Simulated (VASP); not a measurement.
# CdSb2O4 (I4/mmm) in VASP: a series of runs

One crystal, CdSb2O4, is run at these levels: PBE; tasks: relaxation of cell and atoms.

All numbers are computed with VASP 6.6.1; they aren't measurements. Logs are shortened: lines on timing, memory, paths and dates and some standing lists are left out, and cuts for length are marked.

## Step 1: The structure

The structure is tetragonal, space group I4/mmm (No. 139). Conventional cell: a = 3.919 Å, b = 3.919 Å, c = 13.590 Å, α = 90.00°, β = 90.00°, γ = 90.00°. Around Cd (site symmetry 4/mmm) lie 4 O at 1.96 Å. Sb (site symmetry 4mm) is surrounded by 5 O at 2.37 to 2.72 Å. Around O (site symmetry mmm) lie 2 Cd at 1.96 Å. O (site symmetry 4mm) is surrounded by 1 Sb at 2.37 Å and 1 Cd at 2.53 Å.

The cell was built by a generator and needn't be a form met in nature.

## Step 2: Relaxation of cell and atoms, PBE

Contents of INCAR:

```
ALGO     = Fast           # electronic algorithm
EDIFF    = 1E-4           # SCF threshold, eV
EDIFFG   = -0.08          # ionic threshold
ENCUT    = 520            # plane-wave cutoff, eV
GGA      = PE             # functional
IBRION   = 2              # ionic algorithm
ISIF     = 3              # what is computed and relaxed
ISMEAR   = 0              # smearing method
LASPH    = True           # aspherical terms in the spheres
LCHARG   = False          # write CHGCAR
LREAL    = False          # projectors in reciprocal space
LWAVE    = False          # write WAVECAR
NELM     = 60             # most SCF steps
NSW      = 24             # ionic steps
PREC     = Normal         # precision mode
SIGMA    = 0.15           # smearing width, eV
```

Contents of KPOINTS:

```
k-points
0
Gamma
  5 5 5
```

Contents of POSCAR:

```
CdSb2O4
1.0
   -1.9595693000      1.9595693000      6.7950825200
    1.9595693000     -1.9595693000      6.7950825200
    1.9595693000      1.9595693000     -6.7950825200
Cd Sb O
1 2 4
Direct
    0.0000000000      0.0000000000      0.0000000000
    0.3608930100      0.3608930100      0.0000000000
    0.6391069900      0.6391069900      0.0000000000
    0.5000000000      0.0000000000      0.5000000000
    0.0000000000      0.5000000000      0.5000000000
    0.1862260000      0.1862260000      0.0000000000
    0.8137740000      0.8137740000      0.0000000000
```

Potentials or basis: VASP PAW PBE potentials, release 64 (Cd, Sb, O).

The run is started by

```console
> cat potpaw_PBE.64/Cd/POTCAR potpaw_PBE.64/Sb/POTCAR potpaw_PBE.64/O/POTCAR > POTCAR
> mpirun -np 1 vasp_std > vasp.out
```

OUTCAR:

```text
EDIFF = 1E-4
   EDIFFG = -0.08
   ENCUT = 520
   GGA = PE
   IBRION = 2
   ISIF = 3
   ISMEAR = 0
   LASPH = True
   LREAL = False
   NELM = 60
   NSW = 24
   PREC = Normal

 ion  position               nearest neighbor table
   1  0.000  0.000  0.000-   4 1.96   5 1.96   5 1.96   4 1.96   6 2.53   7 2.53   3 3.35   2 3.35
                             3 3.35   2 3.35   3 3.35   2 3.35   3 3.35   2 3.35
   2  0.361  0.361  0.000-   6 2.37   4 2.72   5 2.72   4 2.72   5 2.72   7 2.84   7 2.84   7 2.84
                             7 2.84   1 3.35   1 3.35   1 3.35   1 3.35   3 3.78
   3  0.639  0.639  0.000-   7 2.37   5 2.72   4 2.72   4 2.72   5 2.72   6 2.84   6 2.84   6 2.84
                             6 2.84   1 3.35   1 3.35   1 3.35   1 3.35   2 3.78
   4  0.500  0.000  0.500-   1 1.96   1 1.96   2 2.72   3 2.72   2 2.72   3 2.72
   5  0.000  0.500  0.500-   1 1.96   1 1.96   2 2.72   3 2.72   3 2.72   2 2.72
   6  0.186  0.186  0.000-   2 2.37   1 2.53   3 2.84   3 2.84   3 2.84   3 2.84
   7  0.814  0.814  0.000-   3 2.37   1 2.53   2 2.84   2 2.84   2 2.84   2 2.84

  LATTYP: Found a body centered tetragonal cell.
 ALAT       =     3.9191386000
 C/A-ratio  =     3.4676408331

  Lattice vectors:

 A1 = (  -1.9595693000,   1.9595693000,   6.7950825200)
 A2 = (   1.9595693000,  -1.9595693000,   6.7950825200)
 A3 = (   1.9595693000,   1.9595693000,  -6.7950825200)

Analysis of symmetry for initial positions (statically):
=====================================================================
 Subroutine PRICEL returns:
 Original cell was already a primitive cell.

 Routine SETGRP: Setting up the symmetry group for a
 body centered tetragonal supercell.

 Subroutine GETGRP returns: Found 16 space group operations
 (whereof 16 operations were pure point group operations)
 out of a pool of 16 trial point group operations.

The static configuration has the point symmetry D_4h.

Analysis of symmetry for dynamics (positions and initial velocities):
=====================================================================
 Subroutine PRICEL returns:
 Original cell was already a primitive cell.

 Routine SETGRP: Setting up the symmetry group for a
 body centered tetragonal supercell.

 Subroutine GETGRP returns: Found 16 space group operations
 (whereof 16 operations were pure point group operations)
 out of a pool of 16 trial point group operations.

The dynamic configuration has the point symmetry D_4h.

 Subroutine INISYM returns: Found 16 space group operations
 (whereof 16 operations are pure point group operations),
 and found     1 'primitive' translations

----------------------------------------------------------------------------------------
[... 105 lines left out ...]
   TEBEG  =    0.0;   TEEND  =   0.0 temperature during run
   PSTRESS=    0.0 pullay stress
   NELECT =      46.0000    total number of electrons
   NUPDOWN=      -1.0000    fix difference up-down
   EMIN   =  10.00;   EMAX   =-10.00  energy-range for DOS
   EFERMI =   0.00;   METHOD = LEGACY
   ISMEAR =     0;   SIGMA  =   0.15  broadening in eV -4-tet -1-fermi 0-gaus
   EFERMI_NEDOS =   21; number of points for ismear=-14 and -15
   IALGO  =     68    algorithm
   IMIX   =      4    mixing-type and parameters
     AMIX     =   0.40;   BMIX     =  1.00
     AMIX_MAG =   1.60;   BMIX_MAG =  1.00
  volume/ion in A,a.u.               =      14.91       100.62
  Fermi-wavevector in a.u.,A,eV,Ry     =   1.245859  2.354332 21.118471  1.552164
  Thomas-Fermi vector in A             =   2.380062
   LORBIT       =      0    0 simple, 1 ext, 2 COOP (PROOUT), +10 PAW based schemes
   GGA     = PE    functional components
   LHFCALC =     F    Hartree Fock is set to
   AEXX    =    0.0000 exact exchange contribution
   IVDW    =     0    specifies the selected vdW correction
   LEPSILON=     F    determine dielectric tensor
   LRPA    =     F    only Hartree local field effects (RPA)
 conjugate gradient relaxation of ions
 non-spin polarized calculation
 RMM-DIIS sequential band-by-band and
 Gauss-broadening in eV      SIGMA  =   0.15
  energy-cutoff  :      520.00
  volume of cell :      104.37
 maximum number of plane-waves:      2849
   NGX = 27   NGY = 27   NGZ = 27

--------------------------------------- Ionic step        1  -------------------------------------------

 number of electron      46.0000005 magnetization

 Free energy of the ion-electron system (eV)
  ---------------------------------------------------
  ext. energy  EPLUGINS =         0.00000000
  ---------------------------------------------------
  free energy    TOTEN  =       -31.33872067 eV

  energy without entropy =      -31.32432010  energy(sigma->0) =      -31.33152038

------------------------ aborting loop because EDIFF is reached ----------------------------------------

  FORCE on cell =-STRESS in cart. coord.  units (eV):
  Direction    XX          YY          ZZ          XY          YZ          ZX
  --------------------------------------------------------------------------------------
  -------------------------------------------------------------------------------------
  Total        8.3377551      8.3377551     -8.7201682      0.0000000      0.0000000      0.0000000
  in kB      127.9922689    127.9922689   -133.8626643      0.0000000      0.0000000      0.0000000
  external PRESSURE =      40.7072912 kB  Pullay stress =       0.0000000 kB
[... 104 lines left out ...]
  FREE ENERGIE OF THE ION-ELECTRON SYSTEM (eV)
  ---------------------------------------------------
  free  energy   TOTEN  =       -31.3255819424 eV

  energy  without entropy=      -31.3182567619  energy(sigma->0) =      -31.32191935

[... ionic steps 4 to 15 ...]

--------------------------------------- Ionic step       16  -------------------------------------------

 number of electron      45.9999987 magnetization

------------------------ aborting loop because EDIFF is reached ----------------------------------------
[... 77 lines left out ...]
--------------------------------------- Ionic step       18  -------------------------------------------

 number of electron      45.9999993 magnetization

 Free energy of the ion-electron system (eV)
  ---------------------------------------------------
  ext. energy  EPLUGINS =         0.00000000
  ---------------------------------------------------
  free energy    TOTEN  =       -33.45714085 eV

  energy without entropy =      -33.45708425  energy(sigma->0) =      -33.45711255

 E-fermi :   4.7830     XC(G=0): -10.1869

 val. band max:        4.4287967539   @ k =   0.4000   0.4000   0.0000
 cond. band min:       5.1352141731   @ k =   0.4000   0.4000   0.0000
 fundamental gap:      0.7064174192
 Fermi energy:         4.7829809906

 k-point     1 :       0.0000    0.0000    0.0000
  band No.  band energies     occupation
      1     -13.7946      2.00000
      2     -13.0410      2.00000
      3     -13.0085      2.00000
      4     -12.5412      2.00000
      5      -4.5071      2.00000
      6      -3.7455      2.00000
[... 563 lines left out ...]
  FREE ENERGIE OF THE ION-ELECTRON SYSTEM (eV)
  ---------------------------------------------------
  free  energy   TOTEN  =       -33.4571408501 eV

  energy  without entropy=      -33.4570842456  energy(sigma->0) =      -33.45711255

 reached required accuracy - stopping structural energy minimisation
```

OSZICAR:

```text
N       E                     dE             d eps       ncg     rms          rms(c)
DAV:   1     0.389603874888E+03    0.38960E+03   -0.22575E+04   972   0.159E+03
DAV:   2    -0.351508694680E+01   -0.39312E+03   -0.38312E+03  1206   0.363E+02
DAV:   3    -0.389648463426E+02   -0.35450E+02   -0.35003E+02  1104   0.119E+02
[... 157 lines left out ...]
DAV:   1    -0.334580464004E+02   -0.36346E-02   -0.14530E+00   972   0.858E+00    0.485E-01
RMM:   2    -0.334579522188E+02    0.94182E-04   -0.29563E-02   976   0.111E+00    0.264E-01
RMM:   3    -0.334573417263E+02    0.61049E-03   -0.46777E-03  1005   0.376E-01    0.129E-01
RMM:   4    -0.334571434868E+02    0.19824E-03   -0.11823E-03   865   0.179E-01    0.586E-02
RMM:   5    -0.334571408501E+02    0.26368E-05   -0.19430E-04   560   0.780E-02
  18 F= -.33457141E+02 E0= -.33457113E+02  d E =-.669824E-02
```

CONTCAR:

```text
CdSb2O4
   1.00000000000000
    -2.2042279363706343    2.2042279363706343    5.8144262463856142
     2.2042279363706343   -2.2042279363706343    5.8144262463856142
     2.2042279363706343    2.2042279363706343   -5.8144262463856142
  Cd              Sb              O
     1     2     4
Direct
     0.0000000000000000    0.0000000000000000    0.0000000000000000
     0.3673264749899045    0.3673264749899045    1.0000000000000000
     0.6326735250100955    0.6326735250100955    0.0000000000000000
     0.5000000000000000    0.0000000000000000    0.5000000000000000
     0.0000000000000000    0.5000000000000000    0.5000000000000000
     0.2032169995552756    0.2032169995552756    0.0000000000000000
     0.7967830004447241    0.7967830004447241    0.0000000000000000

  0.00000000E+00  0.00000000E+00  0.00000000E+00
  0.00000000E+00  0.00000000E+00  0.00000000E+00
  0.00000000E+00  0.00000000E+00  0.00000000E+00
  0.00000000E+00  0.00000000E+00  0.00000000E+00
  0.00000000E+00  0.00000000E+00  0.00000000E+00
  0.00000000E+00  0.00000000E+00  0.00000000E+00
  0.00000000E+00  0.00000000E+00  0.00000000E+00
```

Wall time 10 min (1 thread of Intel Xeon 6975P-C (Granite Rapids), shared host); peak memory 0.3 GiB.

Results:

```yaml
Free_energy: -33.4571 eV
Relaxed_volume: 16.14 Å³/atom
Relaxed_cell: a = 6.597 Å, b = 6.597 Å, c = 6.597 Å, α = 140.96°, β = 140.96°, γ = 56.39°
Space_group_after_relaxing_to_0.05_Å: I4/mmm (No. 139)
Energy_gained_by_relaxing: 302.6 meV/atom
Ionic_steps: 18
Pressure_after_relaxing: 0.2 GPa
Largest_force_after_relaxing: 0.067 eV/Å
Band_gap_on_the_k_mesh: 0.71 eV, direct
```

Forces in eV/Å, atoms in the order of the input:
```
Cd   0.000  0.000  0.000
Sb   0.000  0.000  0.067
Sb   0.000  0.000 -0.067
O    0.000  0.000  0.000
O    0.000  0.000  0.000
O    0.000  0.000  0.010
O    0.000  0.000 -0.010
```

The path:
```tsv
step	energy change (eV)	largest force (eV/Å)	pressure (GPa)	volume (Å³)
1	0.0000	1.7285	4.07	104.37
2	-1.3042	1.3781	-2.30	109.70
3	0.0131	10.3516	11.09	116.20
4	-1.4681	1.4491	-2.52	110.93
5	-1.4763	3.3468	1.71	114.16
6	-1.6075	1.1555	-2.00	112.28
7	-1.6241	1.3148	-1.16	112.86
8	-1.8588	1.8826	1.76	111.77
9	-1.9188	2.5879	4.77	110.72
10	-1.9875	2.0684	4.00	111.00
11	-2.0837	0.5182	2.33	111.82
12	-2.0840	0.4169	2.20	111.87
13	-2.0984	0.3053	1.51	112.19
14	-2.1117	0.2261	-0.07	112.95
15	-2.1117	0.2147	0.03	112.93
16	-2.1129	0.1757	-0.03	112.94
17	-2.1156	0.1288	0.05	112.96
18	-2.1184	0.0675	0.16	113.00
```

Final structure:
```yaml
crystal:
  lattice:
    - [-2.20423, 2.20423, 5.81443]
    - [2.20423, -2.20423, 5.81443]
    - [2.20423, 2.20423, -5.81443]
  atoms:
    - { symbol: Cd, position: [0.00000, 0.00000, 0.00000] }
    - { symbol: Sb, position: [0.36733, 0.36733, 0.00000] }
    - { symbol: Sb, position: [0.63267, 0.63267, 0.00000] }
    - { symbol: O, position: [0.50000, 0.00000, 0.50000] }
    - { symbol: O, position: [0.00000, 0.50000, 0.50000] }
    - { symbol: O, position: [0.20322, 0.20322, 0.00000] }
    - { symbol: O, position: [0.79678, 0.79678, 0.00000] }
```

Levels at points of the mesh, in eV from the valence-band top:
| k point | band 19 | band 20 | band 21 | band 22 | band 23 | band 24 | band 25 | band 26 | band 27 |
| --- | --- | --- | --- | --- | --- | --- | --- | --- | --- |
| (0.00, 0.00, 0.00) | -2.42 | -2.22 | -1.62 | -1.62 | -0.55 | 1.52 | 2.68 | 2.68 | 2.90 |

Caveat: the k mesh is coarse (spacing up to 0.45 Å⁻¹), so the values aren't converged; spin-orbit coupling is left out, which moves the levels of the heavy elements; an odd mesh through Γ misses points on the zone boundary, where band edges often lie; the relaxation stopped at a loose force limit of 0.08 eV/Å, so its end isn't a converged minimum.

## Step 3: Relaxation of cell and atoms, PBE

This run uses another cell than the first one, of 20.30 Å³/atom, 1.361 times its volume.

INCAR is that of step 2.

Contents of KPOINTS:

```
k-points
0
Gamma
  3 3 3
```

Contents of POSCAR:

```
CdSb2O4
1.0
    5.6996255300      0.0000000000      0.0000000000
   -2.8498127700      4.9360205000      0.0000000000
    0.0000000000      0.0000000000      5.0502362100
Cd Sb O
1 2 4
Direct
    0.0000000000      0.0000000000      0.0000000000
    0.3333333300      0.6666666700      0.0000000000
    0.6666666700      0.3333333300      0.0000000000
    0.0000000000      0.0000000000      0.5000000000
    0.5000000000      0.0000000000      0.0000000000
    0.0000000000      0.5000000000      0.0000000000
    0.5000000000      0.5000000000      0.0000000000
```

Potentials or basis: VASP PAW PBE potentials, release 64 (Cd, Sb, O).

The run is started by

```console
> cat potpaw_PBE.64/Cd/POTCAR potpaw_PBE.64/Sb/POTCAR potpaw_PBE.64/O/POTCAR > POTCAR
> mpirun -np 1 vasp_std > vasp.out
```

Wall time 2 min (1 thread of Intel Xeon 6975P-C (Granite Rapids), shared host); peak memory 0.19 GiB.

The run converged. Its results:

```
Free energy                            : -32.7838 eV
Relaxed volume                         : 22.59 Å³/atom
Relaxed cell                           : a = 6.906 Å, b = 6.906 Å, c = 3.828 Å, α = 90.00°, β = 90.00°, γ = 120.00°
Space group after relaxing (to 0.05 Å) : P6/mmm (No. 191)
Energy gained by relaxing              : 2590.9 meV/atom
Ionic steps                            : 14
Pressure after relaxing                : -0.2 GPa
Band gap on the k mesh                 : none (metal or under the smearing width)
```

Stress tensor (GPa, compression positive):
```
-0.35  0.00  0.00
 0.00 -0.35  0.00
 0.00  0.00  0.05
```

Step by step:
| step | energy change (eV) | largest force (eV/Å) | pressure (GPa) | volume (Å³) |
| --- | --- | --- | --- | --- |
| 1 | 0.0000 | 0.0000 | 66.14 | 142.08 |
| 2 | 10.8156 | 0.0000 | -31.48 | 354.30 |
| 3 | -14.8371 | 0.0000 | -10.27 | 224.39 |
| 4 | -15.4054 | 0.0000 | -6.59 | 212.72 |
| 5 | -15.5070 | 0.0000 | -3.47 | 204.70 |
| 6 | -15.5076 | 0.0000 | -4.06 | 206.05 |
| 7 | -16.5770 | 0.0000 | -4.81 | 190.39 |
| 8 | -18.0120 | 0.0000 | -3.28 | 167.07 |
| 9 | -1.5749 | 0.0000 | 63.23 | 120.21 |
| 10 | -18.0541 | 0.0000 | -3.07 | 165.57 |
| 11 | -18.1061 | 0.0000 | -1.85 | 160.47 |
| 12 | -18.1085 | 0.0000 | -2.02 | 161.38 |
| 13 | -18.0623 | 0.0000 | 3.52 | 152.79 |
| 14 | -18.1365 | 0.0000 | -0.22 | 158.11 |

Final structure:
```yaml
crystal:
  lattice:
    - [6.90575, 0.00000, 0.00000]
    - [-3.45287, 5.98055, 0.00000]
    - [0.00000, 0.00000, 3.82838]
  atoms:
    - { symbol: Cd, position: [0.00000, 0.00000, 0.00000] }
    - { symbol: Sb, position: [0.33333, 0.66667, 0.00000] }
    - { symbol: Sb, position: [0.66667, 0.33333, 0.00000] }
    - { symbol: O, position: [0.00000, 0.00000, 0.50000] }
    - { symbol: O, position: [0.50000, 0.00000, 0.00000] }
    - { symbol: O, position: [0.00000, 0.50000, 0.00000] }
    - { symbol: O, position: [0.50000, 0.50000, 0.00000] }
```

Levels at points of the mesh, in eV from the Fermi level:
```
           k point  band 20  band 21  band 22  band 23  band 24  band 25  band 26  band 27
(0.00, 0.00, 0.00)    -3.22    -1.67    -1.67     0.38     1.40     1.42     2.04     2.04
```

Caveat: the k mesh is coarse (spacing up to 0.42 Å⁻¹), so the values aren't converged; the relaxation stopped at a loose force limit of 0.08 eV/Å, so its end isn't a converged minimum. The run has no spin-orbit coupling, so splittings on Sb are missing.
